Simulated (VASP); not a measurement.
Cost and result of VASP (PAW) for the lattice constant a of TiN (rock salt). Static lattice. The cost counts the five points of the equation of state, each on the mesh and cut-off of its row, so the ratios hold those differences too. With PBE it took about 5 core-minutes. Costs are core time on shared hosts, one run each; read them as rough ratios.

```json
[
 {"level": "LDA", "k-mesh": "15×15×15", "cut-off (eV)": "520", "lattice constant a (Å)": "4.177", "cost over PBE": "within a factor of 2"},
 {"level": "PBEsol", "k-mesh": "15×15×15", "cut-off (eV)": "520", "lattice constant a (Å)": "?", "cost over PBE": "within a factor of 2"},
 {"level": "PBE", "k-mesh": "15×15×15", "cut-off (eV)": "520", "lattice constant a (Å)": "4.250", "cost over PBE": "reference"},
 {"level": "r2SCAN", "k-mesh": "15×15×15", "cut-off (eV)": "520", "lattice constant a (Å)": "4.241", "cost over PBE": "about 3 times"},
 {"level": "SCAN", "k-mesh": "15×15×15", "cut-off (eV)": "520", "lattice constant a (Å)": "?", "cost over PBE": "?"}
]
```

**Question.** Some entries are withheld; supply them.

**Answer.** 
- PBEsol, lattice constant a (Å): 4.207
- SCAN, lattice constant a (Å): 4.230
- SCAN, cost over PBE: about 4 times

Left out are levels that failed, ran on another kind of processor or have no fit band path; at most nine are shown.

The compound is TiN in the rock salt structure.
